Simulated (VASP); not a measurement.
Input for VASP

### INCAR
```
SYSTEM = MnAs
PREC = Accurate
ENCUT = 400
EDIFF = 1E-6
NELM = 5
ALGO = Normal
LREAL = .FALSE.
LASPH = .TRUE.
ISMEAR = 1
SIGMA = 0.1
GGA = PE
LMAXMIX = 4
ISPIN = 2
MAGMOM = 3.6 3.6 0.0 0.0
LORBIT = 10
LWAVE = .FALSE.
LCHARG = .FALSE.
ISIF = 2
```

### KPOINTS
```
Automatic mesh
0
Gamma
7 7 4
0 0 0
```

File POSCAR:
```
MnAs
1
    1.8972000000    -3.2860460000     0.0000000000
    1.8972000000     3.2860460000     0.0000000000
    0.0000000000     0.0000000000     5.8140000000
Mn As
2 2
Direct
  0.0000000000   0.0000000000   0.5000000000
  0.0000000000   0.0000000000   0.0000000000
  0.3333330000   0.6666670000   0.2500000000
  0.6666670000   0.3333330000   0.7500000000
```

POTCAR, in this order: Mn_pv As (PBE.64 set). Program: vasp_std.

The run wrote:

### standard output
```
 POSCAR found type information on POSCAR MnAs
 POSCAR found :  2 types and       4 ions
 Reading from existing POTCAR
 Reading from existing POTCAR
 LDA part: xc-table for (Slater+PW92), standard interpolation
 POSCAR, INCAR and KPOINTS ok, starting setup
 WAVECAR not read
 entering main loop
       N       E                     dE             d eps       ncg     rms          rms(c)
DAV:   1     0.283740277978E+03    0.28374E+03   -0.17448E+04  2832   0.120E+03
DAV:   2    -0.136794231432E+02   -0.29742E+03   -0.28507E+03  2580   0.359E+02
DAV:   3    -0.304959055325E+02   -0.16816E+02   -0.16384E+02  2926   0.914E+01
DAV:   4    -0.308647333097E+02   -0.36883E+00   -0.36744E+00  2750   0.129E+01
DAV:   5    -0.308696097397E+02   -0.48764E-02   -0.48754E-02  2840   0.176E+00

 -----------------------------------------------------------------------------
|                                                                             |
|           W    W    AA    RRRRR   N    N  II  N    N   GGGG   !!!           |
|           W    W   A  A   R    R  NN   N  II  NN   N  G    G  !!!           |
|           W    W  A    A  R    R  N N  N  II  N N  N  G       !!!           |
|           W WW W  AAAAAA  RRRRR   N  N N  II  N  N N  G  GGG   !            |
|           WW  WW  A    A  R   R   N   NN  II  N   NN  G    G                |
|           W    W  A    A  R    R  N    N  II  N    N   GGGG   !!!           |
|                                                                             |
|     The electronic self-consistency was not achieved in the given           |
|     number of steps (NELM). The forces and other quantities evaluated       |
|     might not be reliable so examine the results carefully. If you find     |
|     spurious results, we suggest increasing NELM, if you were close to      |
|     convergence or switching to a different ALGO or adjusting the           |
|     density mixing parameters otherwise.                                    |
|                                                                             |
 -----------------------------------------------------------------------------

   1 F= -.30869610E+02 E0= -.30869842E+02  d E =0.695744E-03  mag=     6.7042
```

**OUTCAR**
```
------------------------ aborting loop EDIFF was not reached (unconverged)  ----------------------------
  FORCE on cell =-STRESS in cart. coord.  units (eV):
  Direction    XX          YY          ZZ          XY          YZ          ZX
  --------------------------------------------------------------------------------------
  Total     -121.7271302   -121.7270716   -117.2778073      0.0000000      0.0000000     -0.0000000
  in kB    -2690.3339256  -2690.3326285  -2591.9978822      0.0000000      0.0000000     -0.0000000
  external PRESSURE =   -2657.5548121 kB  Pullay stress =       0.0000000 kB
  volume of cell :       72.49
      direct lattice vectors                 reciprocal lattice vectors
     1.897200000 -3.286046000  0.000000000     0.263546279 -0.152158552  0.000000000
     1.897200000  3.286046000  0.000000000     0.263546279  0.152158552  0.000000000
     0.000000000  0.000000000  5.814000000     0.000000000  0.000000000  0.171998624
 POSITION                                       TOTAL-FORCE (eV/Angst)
 -----------------------------------------------------------------------------------
      0.00000      0.00000      2.90700         0.000000      0.000000     -0.000000
      0.00000      0.00000      0.00000         0.000000      0.000000     -0.000000
      1.89720      1.09535      1.45350         0.000000      0.000000      0.000000
      1.89720     -1.09535      4.36050        -0.000000      0.000000      0.000000
 -----------------------------------------------------------------------------------
    total drift:                                0.000000      0.000000      0.000000
  FREE ENERGIE OF THE ION-ELECTRON SYSTEM (eV)
  ---------------------------------------------------
  free  energy   TOTEN  =       -30.8696097397 eV

  energy  without entropy=      -30.8703054841  energy(sigma->0) =      -30.86984165

 total charge

# of ion       s       p       d       tot
------------------------------------------
    1        0.262   6.225   4.186  10.673
    2        0.262   6.225   4.186  10.673
    3        1.263   1.857   0.058   3.178
    4        1.263   1.857   0.058   3.178
--------------------------------------------------
tot          3.051  16.162   8.489  27.702

 magnetization (x)

# of ion       s       p       d       tot
------------------------------------------
    1        0.032   0.023   3.060   3.115
    2        0.032   0.023   3.060   3.115
    3        0.007  -0.091   0.019  -0.066
    4        0.007  -0.091   0.019  -0.066
--------------------------------------------------
tot          0.078  -0.138   6.158   6.098
```
(Selected blocks of OUTCAR.)

Task: From input and log, find the fault in this run and mend it.

Result: The cause: NELM is too small, so the electronic loop ends before EDIFF is met. Convergence was not reached. Against the sound run, the energy per atom (σ→0) falls by 0.697 eV/atom; the pressure falls by 258.53 GPa; the cell moment rises by 0.01 μB. To mend it, set NELM = 100.

The mended run (PBE GGA, plane waves, VASP's PBE PAW potentials (set 64)) converges, and its OSZICAR ends with
```
   1 F= -.28080342E+02 E0= -.28080589E+02  d E =0.740848E-03  mag=     6.6974
```

The compound is MnAs in the NiAs type structure. The cell was not relaxed at this level.
